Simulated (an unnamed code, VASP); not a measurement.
**HfO2: VASP beside the unnamed code**

Wanted: the spread between two codes on one cell, functional and k mesh. The cell is taken from a series of runs on this material, whose earlier steps may have relaxed, scaled, displaced or heated it; both programs get it as it stands.

Main program and level: unnamed code; plane waves, with VASP 6.6.1 beside it; PBE.

**1. Starting point**

The cell holds 3 atoms: 1 Hf and 2 O. Cell: a = 3.252 Å, b = 3.252 Å, c = 28.308 Å, α = 90.0°, β = 90.0°, γ = 120.0°. Vacuum lies along c.

**2. VASP: zone-centre phonons, PBE, pair 1**

Second derivatives magnify differences that forces hide, and they need a tight electronic threshold.

Lines of VASP's logs that name or quote its potential files are left out.

INCAR reads:

```
SYSTEM = HfO2
PREC = Accurate
ENCUT = 600
EDIFF = 1E-08
NELM = 120
ISMEAR = 0
SIGMA = 0.01
LREAL = .FALSE.
ALGO = Normal
GGA = PE
NBANDS = 17
LASPH = .TRUE.
LORBIT = 11
LWAVE = .FALSE.
LCHARG = .FALSE.
ISIF = 2
IBRION = 8
GGA_COMPAT = .FALSE.
EFERMI = MIDGAP
NELMDL = -8
KPAR = 2
```

POSCAR reads:

```
HfO2
1.0
    3.2523832784      0.0000000000      0.0000000000
   -1.6261916392      2.8166465420      0.0000000000
    0.0000000000      0.0000000000     28.3080000000
Hf O
1 2
Direct
    0.0000000000      0.0000000000      0.3532570298
    0.3333333333      0.6666666667      0.3875245385
    0.6666666667      0.3333333333      0.3189895211
```

KPOINTS reads:

```
Automatic mesh
0
Gamma
9 9 1
0 0 0
```

Potentials, in the order of the species: Hf_pv and O (PBE family, release 64).

Launch:

```
$ mpirun -np 2 vasp_std
```

Numbers of over 12 decimals in the logs are rounded to 6 here.

Log:

```text
[banner, memory and clock lines left out]
running    2 mpi-ranks, on    1 nodes
 distrk:  each k-point on    1 cores,    2 groups
 distr:  one band on    1 cores,    1 groups

 POSCAR found type information on POSCAR HfO
 POSCAR found :  2 types and       3 ions
 LDA part: xc-table for (Slater+PW92), standard interpolation
 POSCAR, INCAR and KPOINTS ok, starting setup
 FFT: planning ... GRIDC
 FFT: planning ... GRID_SOFT
 FFT: planning ... GRID
 WAVECAR not read
 entering main loop
       N       E                     dE             d eps       ncg     rms          rms(c)
DAV:   1     0.152467876132E+03    0.15247E+03   -0.10597E+04   504   0.105E+03
DAV:   2    -0.115431711249E+02   -0.16401E+03   -0.15550E+03   556   0.221E+02
DAV:   3    -0.350466171764E+02   -0.23503E+02   -0.23432E+02   502   0.856E+01
DAV:   4    -0.354185740525E+02   -0.37196E+00   -0.37118E+00   598   0.125E+01
DAV:   5    -0.354227171539E+02   -0.41431E-02   -0.41407E-02   576   0.127E+00
DAV:   6    -0.354228254101E+02   -0.10826E-03   -0.10823E-03   573   0.200E-01
DAV:   7    -0.354228290936E+02   -0.36834E-05   -0.36833E-05   576   0.343E-02
DAV:   8    -0.354228292364E+02   -0.14287E-06   -0.14275E-06   582   0.683E-03    0.545E+01
DAV:   9    -0.300579062263E+02    0.53649E+01   -0.30406E+01   456   0.349E+01    0.470E+01
DAV:  10    -0.299010547061E+02    0.15685E+00   -0.20520E+00   490   0.110E+01    0.214E+01
DAV:  11    -0.298473274739E+02    0.53727E-01   -0.35298E-01   599   0.387E+00    0.299E+00
DAV:  12    -0.298395887151E+02    0.77388E-02   -0.26495E-02   564   0.138E+00    0.224E+00
DAV:  13    -0.298384717889E+02    0.11169E-02   -0.35966E-03   631   0.412E-01    0.350E-01
DAV:  14    -0.298385724155E+02   -0.10063E-03   -0.39964E-04   453   0.144E-01    0.303E-01
[...]
DAV:  22    -0.298394350994E+02   -0.14376E-04   -0.29055E-07   616   0.211E-03    0.129E-03
DAV:  23    -0.298394490715E+02   -0.13972E-04   -0.40069E-07   499   0.203E-03    0.293E-04
DAV:  24    -0.298394520270E+02   -0.29555E-05   -0.80140E-08   554   0.836E-04    0.532E-04
DAV:  25    -0.298394534394E+02   -0.14124E-05   -0.37262E-09   466   0.268E-04    0.986E-05
DAV:  26    -0.298394539732E+02   -0.53386E-06   -0.19180E-09   411   0.181E-04    0.880E-05
DAV:  27    -0.298394541641E+02   -0.19091E-06   -0.10986E-09   386   0.117E-04    0.317E-05
DAV:  28    -0.298394541878E+02   -0.23630E-07    0.64701E-11   434   0.471E-05    0.100E-05
DAV:  29    -0.298394541977E+02   -0.98812E-08    0.15269E-10   378   0.346E-05
   1 F= -.29839454E+02 E0= -.29839454E+02  d E =0.000000E+00
 Linear response reoptimize wavefunctions to high precision
DAV:   1    -0.298394542017E+02   -0.40463E-08    0.19205E-10   418   0.190E-05
DAV:   2    -0.298394542017E+02   -0.16371E-10    0.19603E-10   408   0.377E-06
 Linear response DOF=           4
 Linear response progress:
  Degree of freedom:   1/  4
       N       E                     dE             d eps       ncg     rms          rms(c)
RMM:   1    -0.223239489795E+00   -0.22324E+00    0.25872E+00  1043   0.101E+01
RMM:   2    -0.217810809348E+00    0.54287E-02   -0.30141E-02  1343   0.117E+00    0.925E-01
RMM:   3    -0.216953505697E+00    0.85730E-03   -0.10635E-03  1496   0.181E-01    0.512E-01
RMM:   4    -0.216174551426E+00    0.77895E-03   -0.20518E-04  1713   0.935E-02    0.203E-01
RMM:   5    -0.215798866693E+00    0.37568E-03   -0.24601E-05  1710   0.381E-02    0.182E-02
RMM:   6    -0.215817332337E+00   -0.18466E-04   -0.51616E-06  1753   0.124E-02    0.219E-02
RMM:   7    -0.215817774619E+00   -0.44228E-06   -0.32500E-07  1899   0.410E-03    0.156E-02
RMM:   8    -0.215806297979E+00    0.11477E-04   -0.14801E-06  1778   0.229E-03    0.107E-03
RMM:   9    -0.215805063506E+00    0.12345E-05   -0.30656E-06  1938   0.676E-04    0.187E-04
RMM:  10    -0.215805167059E+00   -0.10355E-06   -0.24606E-06  1834   0.266E-04    0.118E-04
RMM:  11    -0.215805295156E+00   -0.12810E-06   -0.15502E-06  1928   0.166E-04    0.931E-05
RMM:  12    -0.215805319841E+00   -0.24685E-07   -0.90921E-07  1874   0.124E-04    0.469E-05
RMM:  13    -0.215805343197E+00   -0.23357E-07   -0.48837E-07  1761   0.111E-04    0.833E-06
RMM:  14    -0.215805346356E+00   -0.31590E-08   -0.21075E-07  1712   0.103E-04    0.106E-05
RMM:  15    -0.215805348531E+00   -0.21744E-08   -0.14377E-07  1570   0.982E-05    0.893E-06
RMM:  16    -0.215805348811E+00   -0.27970E-09   -0.11296E-07  1510   0.962E-05    0.102E-05
RMM:  17    -0.215805348794E+00    0.16462E-10   -0.54796E-08  1500   0.950E-05    0.885E-06
 first order change of Fermi-energy   0.26915E-03
 force on displaced ion       1 direction 1 :  -6.462   0.000   0.000
 Linear response progress:
  Degree of freedom:   2/  4
       N       E                     dE             d eps       ncg     rms          rms(c)
RMM:   1    -0.310778929617E+00   -0.31078E+00    0.21101E+00   531   0.961E+00
RMM:   2    -0.305996580340E+00    0.47823E-02   -0.35590E-02   661   0.131E+00    0.375E-01
RMM:   3    -0.304090031240E+00    0.19065E-02   -0.20965E-03   742   0.233E-01    0.216E-01
RMM:   4    -0.303035382140E+00    0.10546E-02   -0.75685E-04   808   0.160E-01    0.140E-01
RMM:   5    -0.302498697531E+00    0.53668E-03   -0.63485E-04   859   0.111E-01    0.431E-02
RMM:   6    -0.302490218999E+00    0.84785E-05   -0.64824E-05   802   0.428E-02    0.204E-02
RMM:   7    -0.302521049554E+00   -0.30831E-04   -0.52257E-06   865   0.124E-02    0.142E-02
RMM:   8    -0.302552202820E+00   -0.31153E-04   -0.10717E-05   789   0.126E-02    0.614E-03
RMM:   9    -0.302546601916E+00    0.56009E-05   -0.29520E-06   860   0.633E-03    0.297E-03
RMM:  10    -0.302548780001E+00   -0.21781E-05   -0.87580E-06   823   0.906E-03    0.343E-03
RMM:  11    -0.302551359489E+00   -0.25795E-05   -0.93058E-06   798   0.498E-03    0.153E-03
RMM:  12    -0.302552898492E+00   -0.15390E-05   -0.10642E-05   816   0.228E-03    0.120E-03
RMM:  13    -0.302553507515E+00   -0.60902E-06   -0.65721E-06   798   0.181E-03    0.343E-04
RMM:  14    -0.302552921254E+00    0.58626E-06   -0.44221E-06   808   0.716E-04    0.110E-04
RMM:  15    -0.302553156216E+00   -0.23496E-06   -0.22488E-06   806   0.549E-04    0.116E-04
RMM:  16    -0.302553573285E+00   -0.41707E-06   -0.15186E-06   803   0.276E-04    0.326E-05
RMM:  17    -0.302553665897E+00   -0.92611E-07   -0.21267E-07   815   0.200E-04    0.257E-05
RMM:  18    -0.302553610533E+00    0.55363E-07   -0.22065E-07   802   0.163E-04    0.145E-05
RMM:  19    -0.302553565956E+00    0.44578E-07    0.77749E-08   813   0.135E-04    0.699E-06
RMM:  20    -0.302553569714E+00   -0.37585E-08    0.40700E-08   800   0.113E-04    0.493E-06
 first order change of Fermi-energy   0.33590E-05
 force on displaced ion       1 direction 3 :   0.000  -0.000 -26.687
 Linear response progress:
  Degree of freedom:   3/  4
       N       E                     dE             d eps       ncg     rms          rms(c)
RMM:   1    -0.366136800431E+00   -0.36614E+00    0.31102E-01  3230   0.389E+00
RMM:   2    -0.360436245862E+00    0.57006E-02   -0.10756E-02  2347   0.678E-01    0.846E-01
RMM:   3    -0.361794579030E+00   -0.13583E-02   -0.97758E-04  2286   0.195E-01    0.503E-01
RMM:   4    -0.364149728273E+00   -0.23551E-02   -0.81388E-04  2233   0.194E-01    0.388E-02
RMM:   5    -0.363901671405E+00    0.24806E-03   -0.49358E-05  2411   0.387E-02    0.321E-02
RMM:   6    -0.363809949826E+00    0.91722E-04   -0.40324E-06  2552   0.123E-02    0.262E-02
RMM:   7    -0.363795495417E+00    0.14454E-04   -0.44411E-07  2389   0.429E-03    0.107E-02
RMM:   8    -0.363780247157E+00    0.15248E-04   -0.54467E-07  2425   0.229E-03    0.122E-03
RMM:   9    -0.363785537656E+00   -0.52905E-05   -0.59457E-07  2711   0.793E-04    0.893E-04
RMM:  10    -0.363786080034E+00   -0.54238E-06   -0.13313E-07  2672   0.268E-04    0.161E-04
RMM:  11    -0.363785512816E+00    0.56722E-06   -0.27114E-07  2668   0.169E-04    0.956E-05
RMM:  12    -0.363785602391E+00   -0.89575E-07   -0.21662E-07  2745   0.111E-04    0.800E-06
RMM:  13    -0.363785594282E+00    0.81096E-08   -0.26357E-07  2683   0.943E-05    0.734E-06
RMM:  14    -0.363785615768E+00   -0.21486E-07    0.15303E-08  2583   0.915E-05    0.338E-06
RMM:  15    -0.363785610121E+00    0.56467E-08    0.69711E-08  2545   0.902E-05    0.205E-06
 first order change of Fermi-energy   0.24000E-04
 force on displaced ion       2 direction 1 :  -8.970   0.002   0.003
 Linear response progress:
  Degree of freedom:   4/  4
       N       E                     dE             d eps       ncg     rms          rms(c)
RMM:   1    -0.398515963734E+00   -0.39852E+00    0.29423E-01   928   0.375E+00
RMM:   2    -0.393972039295E+00    0.45439E-02   -0.82812E-03   671   0.586E-01    0.685E-01
RMM:   3    -0.394634300378E+00   -0.66226E-03   -0.14561E-03   708   0.214E-01    0.433E-01
RMM:   4    -0.396234691178E+00   -0.16004E-02   -0.13376E-03   679   0.216E-01    0.514E-02
RMM:   5    -0.395774259272E+00    0.46043E-03   -0.11020E-04   702   0.544E-02    0.274E-02
RMM:   6    -0.395420146151E+00    0.35411E-03   -0.13640E-05   696   0.258E-02    0.131E-02
RMM:   7    -0.395406819498E+00    0.13327E-04   -0.23605E-06   740   0.732E-03    0.702E-03
RMM:   8    -0.395355928547E+00    0.50891E-04   -0.40762E-06   713   0.754E-03    0.319E-03
RMM:   9    -0.395347237969E+00    0.86906E-05   -0.21839E-07   724   0.186E-03    0.187E-03
RMM:  10    -0.395328407174E+00    0.18831E-04   -0.29249E-06   751   0.510E-03    0.717E-04
RMM:  11    -0.395313777539E+00    0.14630E-04   -0.23388E-07   737   0.159E-03    0.453E-04
RMM:  12    -0.395305847827E+00    0.79297E-05   -0.32749E-07   792   0.163E-03    0.215E-04
RMM:  13    -0.395301969428E+00    0.38784E-05   -0.29564E-07   787   0.111E-03    0.241E-04
RMM:  14    -0.395301944015E+00    0.25413E-07    0.18587E-07   770   0.411E-04    0.936E-05
RMM:  15    -0.395301695330E+00    0.24869E-06    0.95530E-08   805   0.459E-04    0.594E-05
RMM:  16    -0.395301106979E+00    0.58835E-06   -0.25208E-09   801   0.300E-04    0.643E-05
RMM:  17    -0.395300845733E+00    0.26125E-06    0.68647E-08   795   0.231E-04    0.437E-05
RMM:  18    -0.395300737357E+00    0.10838E-06   -0.51798E-09   793   0.179E-04    0.674E-06
RMM:  19    -0.395300684978E+00    0.52379E-07    0.37117E-08   805   0.157E-04    0.900E-06
RMM:  20    -0.395300675920E+00    0.90579E-08    0.29465E-08   792   0.154E-04    0.313E-06
 first order change of Fermi-energy  -0.30513E+01
 force on displaced ion       2 direction 3 :   0.000  -0.000 -15.156
 Linear response finished
```

Parts of OUTCAR (step 2):

```text
ion  position               nearest neighbor table
   1  0.000  0.000  0.353-   3 2.11   2 2.11   3 2.11   2 2.11   3 2.11   2 2.11
   2  0.333  0.667  0.388-   1 2.11   1 2.11   1 2.11
   3  0.667  0.333  0.319-   1 2.11   1 2.11   1 2.11

  LATTYP: Found a hexagonal cell.
 ALAT       =     3.2523832784
 C/A-ratio  =     8.7037712277

 Subroutine GETGRP returns: Found 12 space group operations
 (whereof  6 operations were pure point group operations)

The static configuration has the point symmetry C_3v.
 The point group associated with its full space group is D_3d.

 Found     12 irreducible k-points:

   k-points           NKPTS =     12   k-points in BZ     NKDIM =     12   number of bands    NBANDS=     17

   dimension x,y,z NGX =    28 NGY =   28 NGZ =  240
   dimension x,y,z NGXF=    56 NGYF=   56 NGZF=  480

   ENCUT  =  600.0 eV  44.10 Ry    6.64 a.u.   6.50  6.50 56.54*2*pi/ulx,y,z

   NELECT =      22.0000    total number of electrons

 k-points in reciprocal lattice and weights: Automatic mesh
   0.00000000  0.00000000  0.00000000       0.012
   0.11111111  0.00000000  0.00000000       0.074
   0.22222222  0.00000000  0.00000000       0.074
   0.33333333  0.00000000  0.00000000       0.074
   0.44444444  0.00000000  0.00000000       0.074
   0.11111111  0.11111111  0.00000000       0.074
   0.22222222  0.11111111  0.00000000       0.148
   0.33333333  0.11111111  0.00000000       0.148
   0.44444444  0.11111111  0.00000000       0.074
   0.22222222  0.22222222  0.00000000       0.074
   0.33333333  0.22222222  0.00000000       0.148
   0.33333333  0.33333333  0.00000000       0.025

 average (electrostatic) potential at core
       1 -47.1448       2 -79.5448       3 -79.5448

  Total       -0.8335345     -0.8335345     -0.4883848     -0.0000000      0.0000000      0.0000000
  in kB       -5.1498066     -5.1498066     -3.0173760     -0.0000000      0.0000000      0.0000000
  external PRESSURE =      -4.4389964 kB  Pullay stress =       0.0000000 kB

  energy-cutoff  :      600.00
  volume of cell :      259.32
      direct lattice vectors                 reciprocal lattice vectors
     3.252383278  0.000000000  0.000000000     0.307466837  0.177516061  0.000000000
    -1.626191639  2.816646542  0.000000000     0.000000000  0.355032122  0.000000000
     0.000000000  0.000000000 28.308000000     0.000000000  0.000000000  0.035325703

 POSITION                                       TOTAL-FORCE (eV/Angst)
 -----------------------------------------------------------------------------------
      0.00000      0.00000     10.00000         0.000000     -0.000000     -0.000000
     -0.00000      1.87776     10.97004         0.000000     -0.000000     -0.207382
      1.62619      0.93888      9.02996        -0.000000      0.000000      0.207382
 -----------------------------------------------------------------------------------
    total drift:                                0.000000      0.000000      0.000019

 Eigenvectors and eigenvalues of the dynamical matrix
 ----------------------------------------------------

   1 f  =   16.096584 THz   101.137819 2PiTHz  536.924243 cm-1    66.570092 meV
             X         Y         Z           dx          dy          dz
      0.000000  0.000000 10.000000     0.000000    0.000000    0.000000
     -0.000000  1.877764 10.970045     0.000000   -0.000000   -0.707107
      1.626192  0.938882  9.029955    -0.000000   -0.000000    0.707107

   2 f  =   15.506712 THz    97.431546 2PiTHz  517.248239 cm-1    64.130579 meV
             X         Y         Z           dx          dy          dz
      0.000000  0.000000 10.000000     0.000000    0.000000    0.389831
     -0.000000  1.877764 10.970045     0.000000   -0.000000   -0.651165
      1.626192  0.938882  9.029955    -0.000000   -0.000000   -0.651165

   3 f  =   15.003231 THz    94.268081 2PiTHz  500.453918 cm-1    62.048350 meV
             X         Y         Z           dx          dy          dz
      0.000000  0.000000 10.000000    -0.000000   -0.000000   -0.000000
     -0.000000  1.877764 10.970045    -0.000002   -0.707107   -0.000000
      1.626192  0.938882  9.029955     0.000002    0.707107    0.000000

   4 f  =   15.003231 THz    94.268081 2PiTHz  500.453918 cm-1    62.048350 meV
             X         Y         Z           dx          dy          dz
      0.000000  0.000000 10.000000    -0.000000    0.000000   -0.000000
     -0.000000  1.877764 10.970045     0.707107   -0.000002    0.000000
      1.626192  0.938882  9.029955    -0.707107    0.000002    0.000000

   5 f  =    7.602540 THz    47.768167 2PiTHz  253.593432 cm-1    31.441564 meV
             X         Y         Z           dx          dy          dz
      0.000000  0.000000 10.000000    -0.000004   -0.391250   -0.000000
     -0.000000  1.877764 10.970045     0.000006    0.650739   -0.000000
      1.626192  0.938882  9.029955     0.000006    0.650739    0.000000

   6 f  =    7.602540 THz    47.768167 2PiTHz  253.593432 cm-1    31.441564 meV
             X         Y         Z           dx          dy          dz
      0.000000  0.000000 10.000000    -0.391250    0.000004   -0.000000
     -0.000000  1.877764 10.970045     0.650739   -0.000006   -0.000000
      1.626192  0.938882  9.029955     0.650739   -0.000006   -0.000000

   7 f/i=    0.001261 THz     0.007924 2PiTHz    0.042066 cm-1     0.005216 meV
             X         Y         Z           dx          dy          dz
      0.000000  0.000000 10.000000    -0.000000    0.000000    0.920887
     -0.000000  1.877764 10.970045    -0.000000    0.000000    0.275652
      1.626192  0.938882  9.029955    -0.000000    0.000000    0.275652

   8 f/i=    0.011108 THz     0.069791 2PiTHz    0.370508 cm-1     0.045937 meV
             X         Y         Z           dx          dy          dz
      0.000000  0.000000 10.000000     0.917462    0.072015    0.000000
     -0.000000  1.877764 10.970045     0.275807    0.021649    0.000000
      1.626192  0.938882  9.029955     0.275807    0.021649    0.000000

   9 f/i=    0.011108 THz     0.069791 2PiTHz    0.370508 cm-1     0.045937 meV
             X         Y         Z           dx          dy          dz
      0.000000  0.000000 10.000000     0.072015   -0.917462    0.000000
     -0.000000  1.877764 10.970045     0.021649   -0.275807    0.000000
      1.626192  0.938882  9.029955     0.021649   -0.275807    0.000000

 ELASTIC MODULI CONTR FROM IONIC RELAXATION (kBar)
 Direction    XX          YY          ZZ          XY          YZ          ZX
 --------------------------------------------------------------------------------
 XX        -121.9372   -102.1075   -150.1608      0.0000     39.4723     -0.0000
 YY        -102.1075   -121.9372   -150.1608      0.0000    -39.4723     -0.0000
 ZZ        -150.1608   -150.1608   -201.2835      0.0000     -0.0000     -0.0000
 XY           0.0000      0.0000      0.0000     -9.9149     -0.0000     43.0564
 YZ          39.4723    -39.4723     -0.0000     -0.0000   -157.1444      0.0000
 ZX          -0.0000     -0.0000     -0.0000     43.0564      0.0000   -186.9778
 --------------------------------------------------------------------------------
```

Harder data sets than Hf_pv exist (the GW ones), and pressures, volumes and forces can shift noticeably with them.

(Part 1 of 3 ends here.)

[Lines on the potential files, build, host, timing and source positions are cut from VASP's logs without a mark.]

[Logs are printed without paths, hosts, clocks, repeated set-up lines and the standing remarks that a program may print on its own settings, such as how far it seeks lower states.]

[Hosts, paths, dates, database ids (printed as entryN), source tags and the programs' standing remarks are cut or masked in the printed files.]

[VASP runs that did not converge can be left out without a line of their own.]
